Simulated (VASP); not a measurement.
# YSi with r2SCAN + rVV10: from relaxation to properties, part 2 of 7

How well does r2SCAN + rVV10 reproduce what experiment finds for YSi? The cell is relaxed first, and properties follow on it. The start is a computed cell from the Materials Project.

VASP 6.6.1, plane waves and PAW; the level of theory is named at each step.

Still holding for the runs below: The k-mesh is coarse for a metal.

So far: Set-up; Full relaxation (r2SCAN + rVV10).

## 2. Full relaxation (r2SCAN + rVV10) (continued)

Level of this step: r2SCAN with rVV10; plane waves and PAW (Y_sv, Si) (VASP).

Relaxation path:

```tsv
step	energy less that of the first step (eV)	largest force (eV/Å)	pressure (GPa)	volume (Å³)
1	0.0000	0.0569	-0.53	86.83
2	-0.0027	0.0161	0.47	85.93
3	-0.0029	0.0197	0.23	86.13
4	-0.0034	0.0108	-0.04	86.38
5	-0.0034	0.0105	-0.02	86.36
6	-0.0034	0.0035	0.00	86.35
```

```tsv
conventional cell, symmetrised	before	after	change
a (Å)	4.287	4.260	-0.6 %
b (Å)	10.568	10.523	-0.4 %
c (Å)	3.834	3.852	+0.5 %
volume (Å³/atom)	21.71	21.59	-0.5 %
```

The relaxed structure:

```xyz
4
Lattice="2.1301 -5.2616 0.0000 2.1301 5.2616 0.0000 0.0000 0.0000 3.8525" Properties=species:S:1:pos:R:3 pbc="T T T"
Y     2.1301    3.7855    0.9631
Y     2.1301   -3.7855    2.8893
Si    2.1301    0.7948    0.9631
Si    2.1301   -0.7948    2.8893
```

Numbers from this step:

```
electrons                       : 30
bands                           : 21
irreducible k-points            : 52
symmetry operations             : 8
free energy (TOTEN)             : -61.2193 eV
energy at zero smearing         : -61.2167 eV
Fermi energy                    : 5.627 eV
pressure                        : -0.001640 GPa
metallic                        : yes
SCF cycles over all ionic steps : 45
```

It ends with a largest force of 0.004 eV/Å and a pressure of 0.00 GPa.

## 3. Single point with fields (r2SCAN + rVV10)

The relaxed cell gets a fresh self-consistent run, on a basis set for its own volume, to fix the density and to check the remaining stress.

Input file INCAR:

```
SYSTEM = YSi
PREC = Accurate
ENCUT = 400
EDIFF = 1E-06
NELM = 100
ISMEAR = 0
SIGMA = 0.05
LREAL = .FALSE.
ALGO = Normal
METAGGA = R2SCAN
LUSE_VDW = .TRUE.
IVDW_NL = 2
BPARAM = 11.95
CPARAM = 0.0093
LASPH = .TRUE.
NBANDS = 21
LORBIT = 11
LWAVE = .FALSE.
LCHARG = .TRUE.
ISIF = 2
LELF = .TRUE.
LVHAR = .TRUE.
```

Input file POSCAR:

```
YSi
1.0
    2.1300801255     -5.2616154200      0.0000000000
    2.1300801255      5.2616154200      0.0000000000
    0.0000000000      0.0000000000      3.8524515209
Y Si
2 2
Direct
    0.1402724738      0.8597275262      0.2500000000
    0.8597275262      0.1402724738      0.7500000000
    0.4244722322      0.5755277678      0.2500000000
    0.5755277678      0.4244722322      0.7500000000
```

Input file KPOINTS:

```
Automatic mesh
0
Gamma
6 6 6
0 0 0
```

The projector-augmented-wave data sets are Y_sv and Si (PBE family, release 64).

Run with:

```sh
> mpirun -np 4 vasp_std
```

Output:

```text
[banner, memory and clock lines left out]
running    4 mpi-ranks, on    1 nodes
 distrk:  each k-point on    4 cores,    1 groups
 distr:  one band on    1 cores,    4 groups

 POSCAR found type information on POSCAR Y Si
 POSCAR found :  2 types and       4 ions
 [... a notice as in an earlier step ...]

 [... a notice as in an earlier step ...]

 LDA part: xc-table for (None), standard interpolation
|                                                                             |
|           W    W    AA    RRRRR   N    N  II  N    N   GGGG   !!!           |
|           W    W   A  A   R    R  NN   N  II  NN   N  G    G  !!!           |
|           W    W  A    A  R    R  N N  N  II  N N  N  G       !!!           |
|           W WW W  AAAAAA  RRRRR   N  N N  II  N  N N  G  GGG   !            |
|           WW  WW  A    A  R   R   N   NN  II  N   NN  G    G                |
|           W    W  A    A  R    R  N    N  II  N    N   GGGG   !!!           |
|                                                                             |
|     The number of bands has been changed from the values supplied in        |
|     The orbitals not found in the WAVECAR file will be initialized with     |
|     random numbers, which is usually adequate. For correlated               |
|     calculations, however, you should redo the groundstate calculation.     |
|     I found NBANDS = 21. Now, NBANDS = 24.                                  |
|                                                                             |

 POSCAR, INCAR and KPOINTS ok, starting setup
 FFT: planning ... GRIDC
 FFT: planning ... GRID_SOFT
 FFT: planning ... GRID
 WAVECAR not read
 entering main loop
       N       E                     dE             d eps       ncg     rms          rms(c)
Total rVV10 correction in eV:      0.5324331    32.7904247
DAV:   1     0.669362070280E+02    0.66936E+02   -0.12549E+04  2496   0.994E+02
DAV:   2    -0.582874157112E+02   -0.12522E+03   -0.11917E+03  3008   0.241E+02
DAV:   3    -0.691613190566E+02   -0.10874E+02   -0.10689E+02  4816   0.430E+01
DAV:   4    -0.694624656675E+02   -0.30115E+00   -0.30042E+00  3112   0.804E+00
DAV:   5    -0.694681340830E+02   -0.56684E-02   -0.56675E-02  3672   0.103E+00    0.418E+01
Total rVV10 correction in eV:      0.5212965    32.7904246
DAV:   6    -0.613384399207E+02    0.81297E+01   -0.48537E+00  3736   0.112E+01    0.271E+01
Total rVV10 correction in eV:      0.5172226    32.7904246
DAV:   7    -0.613158164964E+02    0.22623E-01   -0.26165E+00  3184   0.791E+00    0.662E+00
Total rVV10 correction in eV:      0.5170866    32.7904246
DAV:   8    -0.612361484679E+02    0.79668E-01   -0.34732E-01  2976   0.263E+00    0.193E+00
Total rVV10 correction in eV:      0.5176345    32.7904246
DAV:   9    -0.612193311166E+02    0.16817E-01   -0.97179E-02  3184   0.147E+00    0.587E-01
Total rVV10 correction in eV:      0.5177046    32.7904246
DAV:  10    -0.612191781070E+02    0.15301E-03   -0.47991E-03  3064   0.364E-01    0.158E-01
Total rVV10 correction in eV:      0.5176827    32.7904246
DAV:  11    -0.612192346852E+02   -0.56578E-04   -0.23327E-04  3752   0.941E-02    0.448E-02
Total rVV10 correction in eV:      0.5176815    32.7904246
DAV:  12    -0.612192404968E+02   -0.58116E-05   -0.12349E-05  3360   0.202E-02    0.216E-02
Total rVV10 correction in eV:      0.5176944    32.7904246
DAV:  13    -0.612192428321E+02   -0.23353E-05   -0.33726E-06  3112   0.128E-02    0.674E-03
Total rVV10 correction in eV:      0.5177043    32.7904246
DAV:  14    -0.612192428070E+02    0.25076E-07   -0.26387E-07  2136   0.351E-03
Total rVV10 correction in eV:      0.5177068    32.7904246
Total rVV10 correction in eV:      0.5177056    32.7904246
   1 F= -.61219243E+02 E0= -.61216652E+02  d E =-.518252E-02
```

Elapsed: 2.6 min, on 4 MPI ranks of AMD EPYC 7R43, shared host; peak memory 0.74 GiB; 11 min of CPU time.

Parts of OUTCAR (step 3):

```text
  LATTYP: Found a base centered orthorhombic cell.
 ALAT       =     4.2601602510
 B/A-ratio  =     2.4701490601
 C/A-ratio  =     0.9042973254

 Found     52 irreducible k-points:

   k-points           NKPTS =     52   k-points in BZ     NKDIM =     52   number of bands    NBANDS=     24

   ENCUT  =  400.0 eV  29.40 Ry    5.42 a.u.   9.26  9.26  6.28*2*pi/ulx,y,z

   NELECT =      30.0000    total number of electrons

 E-fermi :   5.6273

 k-point     1 :       0.0000    0.0000    0.0000
  band No.  band energies     occupation
    ...
     10      -0.7105      2.00000
     11       2.6277      2.00000
     12       3.0773      2.00000
     13       3.7232      2.00000
     14       4.2987      2.00000
     15       5.9244      0.00000
     16       6.4244      0.00000
     17       7.5654      0.00000
     18       8.3766      0.00000
     19       8.4809      0.00000
    ...

 k-point     2 :       0.1667    0.0000    0.0000
  band No.  band energies     occupation
    ...
     10      -0.5586      2.00000
     11       1.7772      2.00000
     12       3.5593      2.00000
     13       3.6218      2.00000
     14       4.2164      2.00000
     15       5.9605      0.00000
     16       6.4783      0.00000
     17       7.0219      0.00000
     18       7.3881      0.00000
     19       8.4352      0.00000
    ...

  Total       -0.0039784     -0.0068799     -0.0010748      0.0000000     -0.0000000      0.0000000
  in kB       -0.0738135     -0.1276477     -0.0199419      0.0000000     -0.0000000      0.0000000
  external PRESSURE =      -0.0738010 kB  Pullay stress =       0.0000000 kB

  energy-cutoff  :      400.00
  volume of cell :       86.35
      direct lattice vectors                 reciprocal lattice vectors
     2.130080126 -5.261615420  0.000000000     0.234732954 -0.095027850  0.000000000
     2.130080126  5.261615420  0.000000000     0.234732954  0.095027850  0.000000000
     0.000000000  0.000000000  3.852451521     0.000000000  0.000000000  0.259574973

 POSITION                                       TOTAL-FORCE (eV/Angst)
 -----------------------------------------------------------------------------------
      2.13008      3.78550      0.96311         0.000000      0.002860     -0.000000
      2.13008     -3.78550      2.88934         0.000000     -0.002860      0.000000
      2.13008      0.79480      0.96311         0.000000      0.003137     -0.000000
      2.13008     -0.79480      2.88934         0.000000     -0.003137     -0.000000
 -----------------------------------------------------------------------------------
    total drift:                                0.000000     -0.000000     -0.000000

  FREE ENERGIE OF THE ION-ELECTRON SYSTEM (eV)
  ---------------------------------------------------
  free  energy   TOTEN  =       -61.2192428070 eV

  energy  without entropy=      -61.2140602847  energy(sigma->0) =      -61.21665155

 total charge
# of ion       s       p       d       f       tot
--------------------------------------------------
    1        2.172   6.380   1.023   0.028   9.603
    2        2.172   6.380   1.023   0.028   9.603
    3        0.755   0.933   0.000   0.000   1.688
    4        0.755   0.933   0.000   0.000   1.688
--------------------------------------------------
tot          5.854  14.626   2.045   0.057  22.582

[... 3 parts as in an earlier step ...]

[... 7 further parts left out ...]
```

Numbers from this step:

* SCF cycles: 14
* bands: 24
* free energy (TOTEN): -61.2192 eV
* pressure: -0.007380 GPa

Valence electrons inside each PAW sphere by angular momentum. Sphere charges, by row:

```tsv
atom	s (e)	p (e)	d (e)	f (e)	tot (e)
Y1	2.172	6.38	1.023	0.028	9.603
Y2	2.172	6.38	1.023	0.028	9.603
Si3	0.755	0.933	0	0	1.688
Si4	0.755	0.933	0	0	1.688
```

ELF in the bc plane of the conventional cell at fractional x = 0.000, with atoms of Y and Si within 0.2 Å of it. It is the smooth field of the valence electrons, not physical close to the nuclei.

Ten even steps from '0' (0.09) to '9' (0.80), each cell a mean:
```
000000014677678976799512677620
022100245544357631499515888850
133211356542246410389515877861
021000135655567753699514788740
000222014788789987898511466410
014787413898678987677630000000
037888722897225764345653101222
038878722896103653234654212332
026888612898447875556642000111
002565203799789987788620122100
```
Columns run along b (10.5 Å), rows up along c (3.9 Å), edges of the conventional cell, whose origin can differ from the input's. Atoms in or near the plane, at fractional coordinates: Y at (0.86, 0.75), Y at (0.14, 0.25), Si at (0.58, 0.75), Si at (0.42, 0.25).

Electrostatic potential energy in the bc plane of the conventional cell at fractional x = 0.000, with atoms of Y and Si within 0.2 Å of it. With pseudopotentials it is smooth inside the atoms' cores, unlike the true potential.

Values in eV, 6 rows by 16 columns, each cell a mean:
```
  0  -1  -3   0   2   2   0  -2 -25 -47 -12   0  -9 -19 -17  -7
  1   2   1   2   3   3   2  -2 -50 -77 -26  -2 -13 -23 -22 -10
  0  -4  -6  -2   2   2  -2  -3 -15 -30  -7   0  -7 -16 -15  -5
 -4 -15 -19 -12  -2  -5 -41 -36  -4   0   2   3   1  -3  -2   0
 -6 -19 -24 -16  -4 -13 -71 -66  -7   2   3   3   3   1   2   2
 -3 -13 -17 -10  -1  -3 -25 -22  -4  -2   1   2  -1  -6  -5  -1
```
Columns run along b (10.5 Å; values clipped at the 3rd and 97th percentile), rows up along c (3.9 Å), edges of the conventional cell, whose origin can differ from the input's. Atoms in or near the plane, at fractional coordinates: Y at (0.86, 0.75), Y at (0.14, 0.25), Si at (0.58, 0.75), Si at (0.42, 0.25).

Valence density in the bc plane of the conventional cell at fractional x = 0.000, with atoms of Y and Si within 0.2 Å of it. It is the smooth field of the valence electrons, not physical close to the nuclei.

Ten even steps from '_' (-0.1 e/Å³) to '@' (4.6 e/Å³), each cell a mean:
```
______________________________....______________::====::..__
______________________________________..______..++%%%%++::__
______________________________________..______::**@@@@**::__
______________________________..______..______..==****==..__
________..__________________......______________..::::..____
____..--==--..____________......____________________________
__..--##%%**--..____..______________________________________
__..==%%@@##--..____..______________________________________
____::++**++::______________..______________________________
____..::::::______________......____________________..______
```
Columns run along b (10.5 Å), rows up along c (3.9 Å), edges of the conventional cell, whose origin can differ from the input's. Atoms in or near the plane, at fractional coordinates: Y at (0.86, 0.75), Y at (0.14, 0.25), Si at (0.58, 0.75), Si at (0.42, 0.25).

In this run the pressure is -0.01 GPa, small enough to go on.

(Part 2 of 7 ends here.)

[Lines on the potential files, build, host, timing and source positions are cut from VASP's logs without a mark.]

[Logs are printed without paths, hosts, clocks, repeated set-up lines and the standing remarks that a program may print on its own settings, such as how far it seeks lower states.]

[Hosts, paths, dates, database ids (printed as entryN), source tags and the programs' standing remarks are cut or masked in the printed files.]

[A measured line is paired with the nearest computed mode of its activity, which favours agreement.]

[In band tables of VASP the shares of atoms and orbitals are scaled to a sum of 1 inside the atoms' spheres.]
